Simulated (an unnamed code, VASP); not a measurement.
**PtSe2: VASP beside the unnamed code**

Aim: how closely do two programs agree when they are given the same cell, functional and k mesh? The cell is taken from a series of runs on this material, whose earlier steps may have relaxed, scaled, displaced or heated it; both programs get it as it stands.

Program: the unnamed code. Level of theory: plane waves, with VASP 6.6.1 beside it; PBE. Results are calculated unless marked as measured.

### Step 1. Set-up

The cell holds 3 atoms: 1 Pt and 2 Se. Cell: a = 3.672 Å, b = 3.672 Å, c = 30.460 Å, α = 90.0°, β = 90.0°, γ = 120.0°. Vacuum lies along c.

### Step 2. The unnamed code: zone-centre phonons, PBE

The unnamed code runs on its PAW soft_1 files.

Second derivatives magnify differences that forces hide, and they need a tight electronic threshold.

Contents of input.yaml:

```yaml
crystal:
  lattice:
    - [3.6720087987, 0.0, 0.0]
    - [-1.8360043993, 3.1800529026, 0.0]
    - [0.0, 0.0, 30.46]
  atoms:
    - { symbol: Pt, position: [0.3333333333, 0.6666666667, 0.3282994091] }
    - { symbol: Se, position: [0.6666666667, 0.3333333333, 0.3759527617] }
    - { symbol: Se, position: [0.6666666667, 0.3333333333, 0.2806460564] }
  periodic: [true, true, false]
kpoints:
  mp_grid: { grid: [15, 15, 1] }
hamiltonian:
  xc: pbe
  pseudopotentials: { kind: paw, paw: { folder: soft_1 } }
scf:
  occupations: { method: methfessel_paxton, width: 0.2 }
output:
  eigenvalues: true
phonons:
  method: dfpt
```

Command:

```
$ dft run input.yaml --threads 4 --pin off --max-ram 16384MiB --backend cpu --events-out ev --progress --plain --runs-dir out
```

Numbers of over 12 decimals in the logs are rounded to 6 here.

Log:

```text
Warning: crystal.symmetry: narrowed to the stabiliser of the run's FFT grids — unitary ops 12 → 6. A phonons.method: dfpt run fills in the rows of the dynamical matrix that it does not solve by its symmetry operations, which is exact only for operations that map its FFT grids onto themselves: filled in by any other, the frequencies could depend on the order in which like atoms are typed, or, by more than the grids' own error, on where the crystal sits among the grids' points. Excluded: 6 operations. The run can therefore solve more perturbations, solve them on more k-points, or both, and cost more. [rest of the remark cut]
Engine: dft, aarch64-unknown-linux-gnu
Pseudopotentials: kind: paw
Pseudopotential: Pt, paw, valence charge 18, recommended cutoff 420 eV (normal), soft_1/Pt.paw
Pseudopotential: Se, paw, valence charge 16, recommended cutoff 420 eV (normal), soft_1/Se.paw
Functional definition: PBE
  parameter kappa = 0.804
  parameter beta = 0.066725
  exchange = pbe_x(kappa = kappa, mu = beta*pi^2/3)
  correlation = pbe_c(beta = beta)
Crystal: 3 atoms, lattice volume = 355.687 Å³
Basis set: ecut = 420 eV, 6953 PW (Γ), exchange–correlation on 50×50×432 points (8 copies of the dense FFT grid, shifted against one another)
Bands: 30, of which v1, the nominal top of the filled ones, is band 25 counted from 1 (24 counted from 0)
Symmetry: 12 space group operations
k-points: 64 of 225 (irreducible under 2 space group operations, time reversal used)
Non-local potential: Pt, projectors of the file, l = 0: 3, l = 1: 2, l = 2: 2, l = 3: 1
Non-local potential: Se, projectors of the file, l = 0: 2, l = 1: 2, l = 2: 3, l = 3: 1
PAW form: soft (Blöchl's): semilocal exchange-correlation on the pseudo side does not see the compensation charge
PAW one-centre angular grid: Pt, 590 points (default); XC on 64 Gauss nodes
PAW one-centre angular grid: Se, 590 points (default); XC on 64 Gauss nodes
Initial density: superposition of atomic densities (neutral atoms: chi_scale 0, normalization atom)
Initial wavefunctions: pseudopotential atomic-orbital guess
Functional: x = pbe(κ = 0.804, μ = 0.219515), c = pbe(β = 0.066725)
SCF iter   1: F=—  HF=-23463.236101 eV  |F-HF|=—  |Δ(HF+E_count)|=         —  Δρ=2.79e-2  dr2=3.01e0  ethr=3.10e-3  ⟨swp⟩=11.2  Hψ=10899  notcnv=0
preconditioner: auto → LDOS  [metal: Δε(μ)=0.039 eV  Ē_g=8.786 eV  σ=0.200 eV  W_gap=0.16  n_scr=18 (ndim 8)  ℏωp=9.2 eV  f_vac=0.780  D(μ)=2.57/eV (n_scr^D=10)  β→1.0]
SCF iter   2: F=—  HF=-23462.782876 eV  |F-HF|=—  |Δ(HF+E_count)|=   4.53e-1  S|Δr|=    0.00e0  Δρ=8.11e-3  dr2=2.64e-1  ethr=3.10e-3  ⟨swp⟩=3.0  Hψ=5043  notcnv=0
SCF iter   3: F=—  HF=-23462.722176 eV  |F-HF|=—  |Δ(HF+E_count)|=   6.07e-2  S|Δr|=    0.00e0  Δρ=3.63e-3  dr2=6.27e-2  ethr=5.27e-4  ⟨swp⟩=3.0  Hψ=4468  notcnv=0
SCF iter   4: F=—  HF=-23462.704768 eV  |F-HF|=—  |Δ(HF+E_count)|=   1.74e-2  S|Δr|=    0.00e0  Δρ=1.45e-3  dr2=8.60e-3  ethr=1.25e-4  ⟨swp⟩=4.0  Hψ=5188  notcnv=0
SCF iter   5: F=—  HF=-23462.703064 eV  |F-HF|=—  |Δ(HF+E_count)|=   1.70e-3  S|Δr|=    0.00e0  Δρ=2.67e-4  dr2=2.98e-4  ethr=1.72e-5  ⟨swp⟩=2.6  Hψ=3138  notcnv=0
SCF iter   6: F=—  HF=-23462.703068 eV  |F-HF|=—  |Δ(HF+E_count)|=   3.97e-6  S|Δr|=    0.00e0  Δρ=5.61e-5  dr2=1.66e-5  ethr=5.96e-7  ⟨swp⟩=2.9  Hψ=3624  notcnv=0
SCF iter   7: F=—  HF=-23462.703069 eV  |F-HF|=—  |Δ(HF+E_count)|=   1.15e-6  S|Δr|=    0.00e0  Δρ=6.00e-6  dr2=1.54e-7  ethr=3.32e-8  ⟨swp⟩=3.2  Hψ=3673  notcnv=0
SCF iter   8: F=—  HF=-23462.703168 eV  |F-HF|=—  |Δ(HF+E_count)|=   9.85e-5  S|Δr|=    0.00e0  Δρ=1.22e-6  dr2=7.01e-9  ethr=3.08e-10  ⟨swp⟩=3.9  Hψ=4655  notcnv=0
SCF iter   9: F=—  HF=-23462.703168 eV  |F-HF|=—  |Δ(HF+E_count)|=   4.06e-8  S|Δr|=    0.00e0  Δρ=3.76e-7  dr2=6.79e-10  ethr=1.40e-11  ⟨swp⟩=3.2  Hψ=4131  notcnv=0
SCF iter  10: F=—  HF=-23462.703168 eV  |F-HF|=—  |Δ(HF+E_count)|=   9.35e-9  S|Δr|=    0.00e0  Δρ=7.00e-8  dr2=2.40e-11  ethr=1.36e-12  ⟨swp⟩=3.3  Hψ=3365  notcnv=0
SCF iter  11: F=-23462.703168 eV  HF=-23462.703168 eV  |F-HF|=7.28e-12  |Δ(HF+E_count)|=   1.14e-9  S|Δr|=    0.00e0  Δρ=1.44e-8  dr2=1.02e-12  ethr=1.00e-12  ⟨swp⟩=14.8  Hψ=13734  notcnv=0
SCF 1 converged in 11 iterations: F = -23462.703168 eV  dr2 = 1.02e-12
  greatest PAW one-centre occupation: 1.000 electrons in one spin orbital (limit 2), on the Pt atom at site 0 (counted from 0), in its partial waves of l = 0
DFPT response loops at Γ: preconditioner auto → none (partly filled bands, converged f_vac=0.783); β = 0.50; Broyden in place of MSR1
SCF converged after 11 iterations
Stability not checked: this state was not tested for a lower state beside it, because cold or Methfessel-Paxton smearing, or corrected tetrahedra, fill the levels in a way that the test cannot read (fill_not_monotonic; see scf.lower_state_search)
Free energy (F): -23462.703168 eV
Harris-Foulkes:  -23462.703168 eV  (|F-HF|=7.28e-12)
Internal energy: -23462.700253 eV  (E = F + TS)
E sigma→0 (E₀):  -23462.702439 eV
Entropy (-TS):   -0.002915 eV (-0.972 meV/atom)
Fermi energy:    -4.691719 eV
Step filling:    the computed levels leave a gap of 0.0000 eV = 0.0 smearing widths at the electron count; against every level under it full and every level over it empty, smearing changes F+E_penalty+E_count by -1.865 meV and its σ→0 estimate by -1.136 meV
--- Per-component energies (eV) ---
  E_band       = -1842.990185
  E_kinetic    = 814.781485
  E_local      = -126820.016613  (includes V_loc(G=0)·N_el)
  E_nonlocal   = -502.823396
  E_hartree    = 62905.258957
  E_xc         = -400.349071
  E_vxc        = -449.198420  (∫ρ·V_xc dr)
  E_paw        = -13745.260072  (= ΣΔE_a)
  E_vpaw       = -696.251423  (= ΣTr[D̂ρ^β])
  E_aug_tail   = 0.000390  (compensation charges beyond the density's cutoff)
  E_ewald      = 54285.708067
  E_smearing   = -0.002915  (= −TS)
  E_closure    = 0.000000  (closes the sum)
  Σ components = -23462.703168   (vs F -23462.703168, Δ=0.00e0)
--- Band table (eV; the first three rows and the last of 64) ---
  k-point 0: bands = [... 21 lower, -7.1438, -6.0552, -4.1714, -4.1714, -3.9443, -3.9443, -2.2175, -0.4224, ... 1 higher]
  k-point 1: bands = [... 21 lower, -7.1957, -6.0025, -4.3554, -4.1895, -4.1273, -4.0463, -1.9074 (-1.9074°), -0.3582, ... 1 higher]
  k-point 2: bands = [... 21 lower, -7.3505, -5.9195, -4.7163, -4.6513, -4.3239, -4.0087, -1.2882 (-1.2882°), -0.1738, ... 1 higher]
  k-point 63: bands = [... 21 lower, -8.1121, -7.1338, -6.9028, -5.6109, -4.3546, -3.4686, -0.4046, 1.4025, ... 1 higher]
  ° read free of the cell's end (the report's vacuum.weakly_bound_levels)
--- Phonons (Γ-DFPT): 6 representative perturbations + reference, on 64 of 225 k-points (Σ response iterations 29) ---
  ASR residual: 5.294e-5 → 0.000e0 eV/Å²; symmetrization residual: 5.528e-5 eV/Å²
  The last average, over the group as it would stand without the narrowing to the FFT grids, took up to 8.860e-6 eV/Å² of the zone centre's force constants
  ASR residual per site (eV/Å²): 5.29e-5 4.15e-5 4.62e-5
  Γ frequencies (cm⁻¹): 0.00 0.00 0.00 100.09 100.09 101.19 101.19 125.01 190.38
  non-analytic LO–TO correction: not included (Born effective charges unavailable; polar crystals: no LO–TO splitting at Γ)
```

It took 3 min on 4 threads of Arm Neoverse V1, shared host; peak memory 2.3 GiB.

[end of part 1 of 2]

[Lines on the potential files, build, host, timing and source positions are cut from VASP's logs without a mark.]

[Logs are printed without paths, hosts, clocks, repeated set-up lines and the standing remarks that a program may print on its own settings, such as how far it seeks lower states.]

[Hosts, paths, dates, database ids (printed as entryN), source tags and the programs' standing remarks are cut or masked in the printed files.]

[VASP runs that did not converge can be left out without a line of their own.]
